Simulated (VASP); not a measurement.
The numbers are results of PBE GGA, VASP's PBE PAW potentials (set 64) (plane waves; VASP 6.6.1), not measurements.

Input for VASP

File POSCAR:
```
Ga35P36
1.0
 11.7030161666   0.0000000000   0.0000000000
 -5.8515080833  10.1351089425   0.0000000000
  0.0000000000   0.0000000000  12.8542511904
Ga P
35 36
Direct
  0.2222220000   0.1111110000   0.2500250000
  0.1111110000   0.2222220000   0.0000250000
  0.2222220000   0.1111110000   0.7500250000
  0.1111110000   0.2222220000   0.5000250000
  0.2222220000   0.4444440000   0.2500250000
  0.1111110000   0.5555560000   0.0000250000
  0.2222220000   0.4444440000   0.7500250000
  0.1111110000   0.5555560000   0.5000250000
  0.2222220000   0.7777780000   0.2500250000
  0.1111110000   0.8888890000   0.0000250000
  0.2222220000   0.7777780000   0.7500250000
  0.1111110000   0.8888890000   0.5000250000
  0.5555560000   0.1111110000   0.2500250000
  0.4444440000   0.2222220000   0.0000250000
  0.5555560000   0.1111110000   0.7500250000
  0.4444440000   0.2222220000   0.5000250000
  0.5555560000   0.4444440000   0.2500250000
  0.4444440000   0.5555560000   0.0000250000
  0.5555560000   0.4444440000   0.7500250000
  0.5555560000   0.7777780000   0.2500250000
  0.4444440000   0.8888890000   0.0000250000
  0.5555560000   0.7777780000   0.7500250000
  0.4444440000   0.8888890000   0.5000250000
  0.8888890000   0.1111110000   0.2500250000
  0.7777780000   0.2222220000   0.0000250000
  0.8888890000   0.1111110000   0.7500250000
  0.7777780000   0.2222220000   0.5000250000
  0.8888890000   0.4444440000   0.2500250000
  0.7777780000   0.5555560000   0.0000250000
  0.8888890000   0.4444440000   0.7500250000
  0.7777780000   0.5555560000   0.5000250000
  0.8888890000   0.7777780000   0.2500250000
  0.7777780000   0.8888890000   0.0000250000
  0.8888890000   0.7777780000   0.7500250000
  0.7777780000   0.8888890000   0.5000250000
  0.2222220000   0.1111110000   0.4369750000
  0.1111110000   0.2222220000   0.1869750000
  0.2222220000   0.1111110000   0.9369750000
  0.1111110000   0.2222220000   0.6869750000
  0.2171690000   0.4417040000   0.4402970000
  0.1111110000   0.5555560000   0.1869750000
  0.2222220000   0.4444440000   0.9369750000
  0.1111110000   0.5555560000   0.6869750000
  0.2222220000   0.7777780000   0.4369750000
  0.1111110000   0.8888890000   0.1869750000
  0.2222220000   0.7777780000   0.9369750000
  0.1111110000   0.8888890000   0.6869750000
  0.5555560000   0.1111110000   0.4369750000
  0.4444440000   0.2222220000   0.1869750000
  0.5555560000   0.1111110000   0.9369750000
  0.4444440000   0.2222220000   0.6869750000
  0.5532010000   0.4467540000   0.4377990000
  0.4444440000   0.5555560000   0.1869750000
  0.5555560000   0.4444440000   0.9369750000
  0.4400310000   0.5519950000   0.6888040000
  0.5576140000   0.7766460000   0.4366430000
  0.4444440000   0.8888890000   0.1869750000
  0.5555560000   0.7777780000   0.9369750000
  0.4444440000   0.8888890000   0.6869750000
  0.8888890000   0.1111110000   0.4369750000
  0.7777780000   0.2222220000   0.1869750000
  0.8888890000   0.1111110000   0.9369750000
  0.7777780000   0.2222220000   0.6869750000
  0.8888890000   0.4444440000   0.4369750000
  0.7777780000   0.5555560000   0.1869750000
  0.8888890000   0.4444440000   0.9369750000
  0.7777780000   0.5555560000   0.6869750000
  0.8888890000   0.7777780000   0.4369750000
  0.7777780000   0.8888890000   0.1869750000
  0.8888890000   0.7777780000   0.9369750000
  0.7777780000   0.8888890000   0.6869750000
```

### INCAR
```
ALGO = Fast
EDIFF = 1E-5
EDIFFG = -0.03
ENCUT = 400
GGA = PE
IBRION = 2
ISIF = 2
ISMEAR = 0
ISPIN = 2
ISYM = 0
LASPH = T
LCHARG = F
LMAXMIX = 4
LORBIT = 10
LREAL = Auto
LWAVE = F
NELM = 100
NELMIN = 4
NSW = 60
NUPDOWN = 1
PREC = Normal
SIGMA = 0.05
SYSTEM = Ga35P36
```

File KPOINTS:
```
Automatic mesh
0
Gamma
1 1 1
0 0 0
```

POTCAR, in this order: Ga P (PBE.64 set). Program: vasp_gam. The INCAR's line for the spin-polarised start is left out here.

Output of the run:

### OSZICAR
```
...
RMM:   7    -0.312207865217E+03   -0.40941E-03   -0.23153E-03   759   0.488E-02    0.169E-01
RMM:   8    -0.312207485937E+03    0.37928E-03   -0.82785E-04   729   0.318E-02    0.446E-02
RMM:   9    -0.312207514340E+03   -0.28403E-04   -0.12274E-03   762   0.321E-02    0.743E-02
RMM:  10    -0.312207454361E+03    0.59979E-04   -0.20532E-04   657   0.177E-02    0.151E-02
RMM:  11    -0.312207456800E+03   -0.24390E-05   -0.50782E-05   486   0.807E-03
   7 F= -.31220746E+03 E0= -.31219337E+03  d E =-.516116E-01  mag=     1.0000
       N       E                     dE             d eps       ncg     rms          rms(c)
DAV:   1    -0.312207445374E+03    0.89873E-05   -0.20385E-01   752   0.583E-01    0.173E-01
RMM:   2    -0.312208128502E+03   -0.68313E-03   -0.10603E-02   720   0.165E-01    0.432E-02
RMM:   3    -0.312208423224E+03   -0.29472E-03   -0.29697E-03   763   0.767E-02    0.615E-02
RMM:   4    -0.312208425997E+03   -0.27736E-05   -0.29102E-04   708   0.303E-02    0.537E-02
RMM:   5    -0.312208414611E+03    0.11386E-04   -0.51611E-05   537   0.130E-02    0.457E-02
RMM:   6    -0.312208401390E+03    0.13221E-04   -0.17928E-04   641   0.137E-02    0.180E-02
RMM:   7    -0.312208407575E+03   -0.61848E-05   -0.27950E-05   496   0.723E-03
   8 F= -.31220841E+03 E0= -.31219433E+03  d E =-.525623E-01  mag=     1.0000
       N       E                     dE             d eps       ncg     rms          rms(c)
DAV:   1    -0.312225953837E+03   -0.17552E-01   -0.33051E-01   752   0.955E-01    0.356E-01
RMM:   2    -0.312227932588E+03   -0.19788E-02   -0.24875E-02   720   0.315E-01    0.921E-02
RMM:   3    -0.312228328325E+03   -0.39574E-03   -0.45949E-03   753   0.135E-01    0.761E-02
RMM:   4    -0.312228325859E+03    0.24656E-05   -0.64207E-04   752   0.560E-02    0.585E-02
RMM:   5    -0.312228301393E+03    0.24466E-04   -0.24282E-04   715   0.288E-02    0.197E-02
RMM:   6    -0.312228307341E+03   -0.59482E-05   -0.64716E-05   618   0.153E-02
   9 F= -.31222831E+03 E0= -.31221421E+03  d E =-.198998E-01  mag=     1.0000
       N       E                     dE             d eps       ncg     rms          rms(c)
DAV:   1    -0.312216642817E+03    0.11659E-01   -0.19746E+00   736   0.234E+00    0.874E-01
RMM:   2    -0.312228541423E+03   -0.11899E-01   -0.14905E-01   720   0.772E-01    0.227E-01
RMM:   3    -0.312230892350E+03   -0.23509E-02   -0.27261E-02   752   0.332E-01    0.188E-01
RMM:   4    -0.312230897131E+03   -0.47811E-05   -0.39451E-03   755   0.138E-01    0.146E-01
RMM:   5    -0.312230758621E+03    0.13851E-03   -0.14503E-03   722   0.706E-02    0.479E-02
RMM:   6    -0.312230796213E+03   -0.37593E-04   -0.38347E-04   746   0.374E-02    0.336E-02
RMM:   7    -0.312230784948E+03    0.11265E-04   -0.83626E-05   673   0.164E-02    0.221E-02
RMM:   8    -0.312230790484E+03   -0.55359E-05   -0.78923E-05   614   0.115E-02
  10 F= -.31223079E+03 E0= -.31221669E+03  d E =-.223829E-01  mag=     1.0000
       N       E                     dE             d eps       ncg     rms          rms(c)
DAV:   1    -0.312234719782E+03   -0.39348E-02   -0.41061E-01   752   0.107E+00    0.394E-01
RMM:   2    -0.312237195469E+03   -0.24757E-02   -0.31026E-02   720   0.352E-01    0.102E-01
RMM:   3    -0.312237665367E+03   -0.46990E-03   -0.55631E-03   751   0.150E-01    0.846E-02
RMM:   4    -0.312237664667E+03    0.69997E-06   -0.81363E-04   753   0.625E-02    0.640E-02
RMM:   5    -0.312237635495E+03    0.29172E-04   -0.29701E-04   720   0.320E-02    0.205E-02
RMM:   6    -0.312237643454E+03   -0.79594E-05   -0.77854E-05   674   0.168E-02
  11 F= -.31223764E+03 E0= -.31222354E+03  d E =-.292359E-01  mag=     1.0000
       N       E                     dE             d eps       ncg     rms          rms(c)
DAV:   1    -0.312241095896E+03   -0.34604E-02   -0.96067E-02   736   0.518E-01    0.178E-01
RMM:   2    -0.312241615386E+03   -0.51949E-03   -0.63303E-03   720   0.163E-01    0.446E-02
RMM:   3    -0.312241715679E+03   -0.10029E-03   -0.11587E-03   744   0.713E-02    0.385E-02
RMM:   4    -0.312241718577E+03   -0.28987E-05   -0.18378E-04   758   0.300E-02    0.298E-02
RMM:   5    -0.312241713430E+03    0.51469E-05   -0.72709E-05   683   0.158E-02
  12 F= -.31224171E+03 E0= -.31222761E+03  d E =-.406998E-02  mag=     1.0000
       N       E                     dE             d eps       ncg     rms          rms(c)
DAV:   1    -0.312242332571E+03   -0.61399E-03   -0.13035E-01   736   0.606E-01    0.211E-01
RMM:   2    -0.312243056327E+03   -0.72376E-03   -0.89143E-03   720   0.192E-01    0.537E-02
RMM:   3    -0.312243212706E+03   -0.15638E-03   -0.17237E-03   749   0.854E-02    0.477E-02
RMM:   4    -0.312243216152E+03   -0.34460E-05   -0.25704E-04   758   0.357E-02    0.362E-02
RMM:   5    -0.312243209363E+03    0.67892E-05   -0.98272E-05   702   0.186E-02
  13 F= -.31224321E+03 E0= -.31222911E+03  d E =-.556591E-02  mag=     1.0000
       N       E                     dE             d eps       ncg     rms          rms(c)
DAV:   1    -0.312245064561E+03   -0.18484E-02   -0.80726E-02   768   0.469E-01    0.143E-01
RMM:   2    -0.312245451277E+03   -0.38672E-03   -0.47841E-03   720   0.140E-01    0.390E-02
RMM:   3    -0.312245563100E+03   -0.11182E-03   -0.11485E-03   774   0.637E-02    0.433E-02
RMM:   4    -0.312245562590E+03    0.51039E-06   -0.13127E-04   714   0.254E-02    0.324E-02
RMM:   5    -0.312245555507E+03    0.70825E-05   -0.55535E-05   586   0.137E-02
  14 F= -.31224556E+03 E0= -.31223145E+03  d E =-.234614E-02  mag=     1.0000
       N       E                     dE             d eps       ncg     rms          rms(c)
DAV:   1    -0.312245883215E+03   -0.32062E-03   -0.16983E-01   736   0.680E-01    0.209E-01
RMM:   2    -0.312246691693E+03   -0.80848E-03   -0.10019E-02   720   0.203E-01    0.576E-02
RMM:   3    -0.312246928699E+03   -0.23701E-03   -0.24232E-03   775   0.925E-02    0.625E-02
RMM:   4    -0.312246927117E+03    0.15819E-05   -0.27467E-04   752   0.366E-02    0.459E-02
RMM:   5    -0.312246913331E+03    0.13786E-04   -0.11842E-04   706   0.199E-02    0.172E-02
RMM:   6    -0.312246918532E+03   -0.52013E-05   -0.43242E-05   528   0.116E-02
  15 F= -.31224692E+03 E0= -.31223282E+03  d E =-.370917E-02  mag=     1.0000
       N       E                     dE             d eps       ncg     rms          rms(c)
DAV:   1    -0.312247885165E+03   -0.97183E-03   -0.10858E-01   736   0.528E-01    0.166E-01
RMM:   2    -0.312248423563E+03   -0.53840E-03   -0.65606E-03   720   0.160E-01    0.419E-02
RMM:   3    -0.312248573124E+03   -0.14956E-03   -0.15182E-03   766   0.720E-02    0.477E-02
RMM:   4    -0.312248575314E+03   -0.21896E-05   -0.18387E-04   739   0.291E-02    0.381E-02
RMM:   5    -0.312248564146E+03    0.11168E-04   -0.57219E-05   584   0.146E-02    0.193E-02
RMM:   6    -0.312248566522E+03   -0.23762E-05   -0.37760E-05   507   0.959E-03
  16 F= -.31224857E+03 E0= -.31223447E+03  d E =-.164799E-02  mag=     1.0000
       N       E                     dE             d eps       ncg     rms          rms(c)
DAV:   1    -0.312248606578E+03   -0.42432E-04   -0.13723E-02   784   0.188E-01    0.614E-02
RMM:   2    -0.312248675518E+03   -0.68940E-04   -0.86873E-04   720   0.576E-02    0.161E-02
RMM:   3    -0.312248696907E+03   -0.21389E-04   -0.21129E-04   761   0.265E-02    0.175E-02
RMM:   4    -0.312248697078E+03   -0.17157E-06   -0.23765E-05   475   0.106E-02
  17 F= -.31224870E+03 E0= -.31223460E+03  d E =-.177855E-02  mag=     1.0000
       N       E                     dE             d eps       ncg     rms          rms(c)
DAV:   1    -0.312249150573E+03   -0.45367E-03   -0.48697E-02   736   0.351E-01    0.113E-01
RMM:   2    -0.312249386508E+03   -0.23593E-03   -0.30634E-03   720   0.107E-01    0.327E-02
RMM:   3    -0.312249452028E+03   -0.65521E-04   -0.69145E-04   767   0.476E-02    0.318E-02
RMM:   4    -0.312249449552E+03    0.24767E-05   -0.76104E-05   644   0.190E-02
  18 F= -.31224945E+03 E0= -.31223535E+03  d E =-.752473E-03  mag=     1.0000
```

OUTCAR:
```
------------------------ aborting loop because EDIFF is reached ----------------------------------------
  FORCE on cell =-STRESS in cart. coord.  units (eV):
  Direction    XX          YY          ZZ          XY          YZ          ZX
  --------------------------------------------------------------------------------------
  Total        6.7704067      6.7401312     -9.6030663      0.0857131     -0.0616539      0.0160651
  in kB        7.1146302      7.0828154    -10.0913089      0.0900710     -0.0647885      0.0168818
  external PRESSURE =       1.3687123 kB  Pullay stress =       0.0000000 kB
  volume of cell :     1524.66
      direct lattice vectors                 reciprocal lattice vectors
    11.703016167  0.000000000  0.000000000     0.085448058  0.049333461  0.000000000
    -5.851508083 10.135108943  0.000000000     0.000000000  0.098666922  0.000000000
     0.000000000  0.000000000 12.854251190     0.000000000  0.000000000  0.077795275
  FREE ENERGIE OF THE ION-ELECTRON SYSTEM (eV)
  ---------------------------------------------------
  free  energy   TOTEN  =      -312.2494495517 eV

  energy  without entropy=     -312.2212549123  energy(sigma->0) =     -312.23535223

 total charge

# of ion       s       p       d       tot
------------------------------------------
    1        1.047   1.223   0.155   2.426
    2        1.047   1.222   0.156   2.425
    3        1.047   1.226   0.157   2.430
    4        1.054   1.215   0.152   2.421
    5        1.051   1.219   0.152   2.423
    6        1.047   1.222   0.156   2.425
    7        1.056   1.177   0.149   2.382
    8        1.054   1.214   0.152   2.420
    9        1.047   1.223   0.156   2.426
   10        1.047   1.221   0.156   2.424
   11        1.047   1.226   0.157   2.431
   12        1.048   1.220   0.155   2.423
   13        1.048   1.222   0.154   2.424
   14        1.047   1.221   0.156   2.424
   15        1.047   1.216   0.154   2.417
   16        1.054   1.213   0.152   2.419
   17        1.051   1.218   0.152   2.422
   18        1.048   1.216   0.153   2.417
   19        1.056   1.177   0.149   2.382
   20        1.051   1.218   0.152   2.422
   21        1.047   1.221   0.156   2.424
   22        1.056   1.177   0.149   2.382
   23        1.054   1.213   0.152   2.419
   24        1.048   1.223   0.155   2.426
   25        1.047   1.225   0.157   2.428
   26        1.047   1.216   0.154   2.418
   27        1.049   1.225   0.153   2.426
   28        1.048   1.222   0.154   2.425
   29        1.047   1.221   0.155   2.423
   30        1.047   1.216   0.154   2.418
   31        1.054   1.213   0.152   2.419
   32        1.047   1.223   0.156   2.426
   33        1.047   1.221   0.156   2.424
   34        1.047   1.227   0.157   2.431
   35        1.054   1.214   0.152   2.420
   36        1.011   1.523   0.000   2.534
   37        1.013   1.521   0.000   2.533
   38        1.010   1.528   0.000   2.538
   39        1.012   1.520   0.000   2.532
   40        1.052   1.432   0.000   2.483
   41        1.013   1.520   0.000   2.533
   42        1.013   1.520   0.000   2.533
   43        1.012   1.520   0.000   2.532
   44        1.011   1.522   0.000   2.534
   45        1.011   1.525   0.000   2.535
   46        1.010   1.528   0.000   2.538
   47        1.011   1.525   0.000   2.536
   48        1.023   1.494   0.000   2.517
   49        1.013   1.520   0.000   2.533
   50        1.011   1.524   0.000   2.535
   51        1.012   1.521   0.000   2.533
   52        1.052   1.430   0.000   2.482
   53        1.016   1.504   0.000   2.520
   54        1.013   1.520   0.000   2.533
   55        1.074   1.414   0.000   2.488
   56        1.052   1.431   0.000   2.483
   57        1.013   1.520   0.000   2.533
   58        1.013   1.520   0.000   2.533
   59        1.012   1.520   0.000   2.532
   60        1.023   1.495   0.000   2.518
   61        1.010   1.527   0.000   2.537
   62        1.011   1.524   0.000   2.535
   63        1.010   1.527   0.000   2.537
   64        1.023   1.495   0.000   2.518
   65        1.013   1.520   0.000   2.533
   66        1.011   1.524   0.000   2.535
   67        1.012   1.521   0.000   2.533
   68        1.011   1.523   0.000   2.534
   69        1.013   1.520   0.000   2.533
   70        1.010   1.528   0.000   2.538
   71        1.012   1.521   0.000   2.533
--------------------------------------------------
tot         73.378  96.891   5.386 175.654

 magnetization (x)

# of ion       s       p       d       tot
------------------------------------------
    1       -0.000  -0.001  -0.000  -0.001
    2        0.000  -0.001  -0.000  -0.001
    3       -0.000  -0.001  -0.000  -0.001
    4       -0.002   0.005   0.005   0.007
    5       -0.001  -0.003   0.004  -0.001
    6        0.000  -0.001  -0.000  -0.001
    7        0.000   0.003   0.000   0.003
    8       -0.002   0.005   0.005   0.007
    9       -0.000  -0.001  -0.000  -0.001
   10        0.000  -0.001  -0.000  -0.001
...
```
(Selected blocks of OUTCAR.)

### CONTCAR
```
Ga35P36
   1.00000000000000
    11.7030161665999994    0.0000000000000000    0.0000000000000000
    -5.8515080832999997   10.1351089425000005    0.0000000000000000
     0.0000000000000000    0.0000000000000000   12.8542511903999994
  Ga              P
    35    36
Direct
     0.2221459840274957    0.1110224984694965    0.2510643272605169
     0.1118906361124689    0.2229065787217748    0.0001834305583623
     0.2225600015879382    0.1119233160394642    0.7495849349756655
     0.1133818813709573    0.2251709752445890    0.5014163108401585
     0.2198813702331383    0.4432809986280689    0.2539957003714496
     0.1118987760545593    0.5556419028017071    0.0001531589544045
     0.2343850554678978    0.4505171165586594    0.7479391306713027
     0.1135012450186188    0.5549562592166859    0.5013875946956564
     0.2222172433773024    0.7777954555927956    0.2509553004607266
     0.1112252105567732    0.8889195871671443    0.0002266879623779
     0.2224939009591136    0.7771638450847953    0.7495785516871704
     0.1108235709704497    0.8887317184471112    0.5011791444950767
     0.5556843975195926    0.1112506027585139    0.2507149610513871
     0.4441973294954240    0.2230808340304161    0.0001542744390231
     0.5548644791265792    0.1107153571215407    0.7506622953131433
     0.4446866112867683    0.2253564402032414    0.5015356706871942
     0.5564416521127531    0.4434828970653295    0.2541852925330766
     0.4441830854591215    0.5554405416257288    0.0023639374863316
     0.5492414271778385    0.4505403872090270    0.7479007787814939
     0.5566172726123118    0.7799739507085434    0.2539779978001287
     0.4442725926726889    0.8877885093092029    0.0000472029408317
     0.5493709490854397    0.7654121333951949    0.7478376635390964
     0.4448409118560379    0.8861814096612742    0.5014158407948111
     0.8888087490933967    0.1111067014931797    0.2508172802775097
     0.7776977914825594    0.2222059917989151    0.0003320078663646
     0.8890969719708662    0.1106149759460126    0.7506225021145446
     0.7774454018427033    0.2220808450001660    0.5016350868448866
     0.8886676167622140    0.4442433924838645    0.2509332085551887
     0.7768613779146994    0.5557309969426404    0.0001294710122458
     0.8890086029331812    0.4449266248487665    0.7506706076601505
     0.7743249907359390    0.5549366535807703    0.5014816607100030
     0.8888952384964556    0.7777149379179394    0.2509167730617485
     0.7769255846982963    0.8878273514559359    0.0001205466749507
     0.8880047561934368    0.7772554803394546    0.7495302898016611
     0.7744770674943846    0.8861759524561116    0.5013991419692028
     0.2221264699989092    0.1112936943242429    0.4375047156149970
     0.1108227973290723    0.2217057358643007    0.1866248098780301
     0.2220714154656713    0.1109589741009462    0.9362495286421669
     0.1119471809144005    0.2237129651837985    0.6874444231245680
     0.2239209340957030    0.4452471741629623    0.4375724197379152
     0.1107246236650140    0.5557230956515684    0.1866305605854745
     0.2225532406266511    0.4445791815963090    0.9357670490756715
     0.1118931649579323    0.5548169795335781    0.6874473918755865
     0.2222310937043577    0.7775332432719383    0.4373758614395720
     0.1111213962512189    0.8888778376788865    0.1870400186075730
     0.2221300495730527    0.7777637075184947    0.9362423213366120
     0.1110649094335887    0.8888195765166934    0.6871329126145863
     0.5553475166202516    0.1110771501134187    0.4374397198129459
     0.4442002064010598    0.2218899928653649    0.1866408555322166
     0.5553536649052262    0.1109972098864951    0.9371724787656983
     0.4449119906967944    0.2237673242310563    0.6875326533178926
     0.5540365402638864    0.4456105773211917    0.4378731562555480
     0.4442385367718990    0.5554946527653407    0.1886843066013671
     0.5551051712071460    0.4447656372193895    0.9357422066914224
     0.4440752911723993    0.5552875417098319    0.6632442478239818
     0.5543663095711513    0.7755552288369397    0.4375809959546569
     0.4442337840028798    0.8891755983735509    0.1865098749603967
     0.5552034508769980    0.7770202530352439    0.9356388711513443
     0.4448839548374959    0.8877270411189243    0.6874814193198684
     0.8886542887632043    0.1110185841737344    0.4374585791202206
     0.7778509898174238    0.2222158230713729    0.1869674642933168
     0.8888123735976492    0.1109866246230930    0.9371364992464626
     0.7777161767871715    0.2221219986216668    0.6877287813884746
     0.8885942100048900    0.4443057388099060    0.4375855929217523
     0.7780168006408538    0.5556370153780533    0.1867205973911162
     0.8888016837531421    0.4445238164999636    0.9371822818328943
     0.7760301039305620    0.5548905439785449    0.6875153287662144
     0.8883376101279958    0.7774907603365452    0.4373770689643551
     0.7782142520087725    0.8890783716617757    0.1865980715224513
     0.8890801317054337    0.7778755801460987    0.9362700454547301
     0.7761009517607376    0.8877025504947160    0.6874561255299976
```

The supercell is sampled at Γ alone, which is coarse: total energies, pressure and levels can be off, energies of defects by several tenths of an eV. The run is spin-polarised, with the total moment held at 1 μB by NUPDOWN, so the printed moment is an input and not a result. The electronic entropy term shows that levels are left partly filled, so a high-spin or more distorted state of the vacancy may lie lower; neither was tried here.

The cell is a supercell of wurtzite GaP (the stable form is zinc blende) with one neutral Ga vacancy, relaxed at fixed cell.
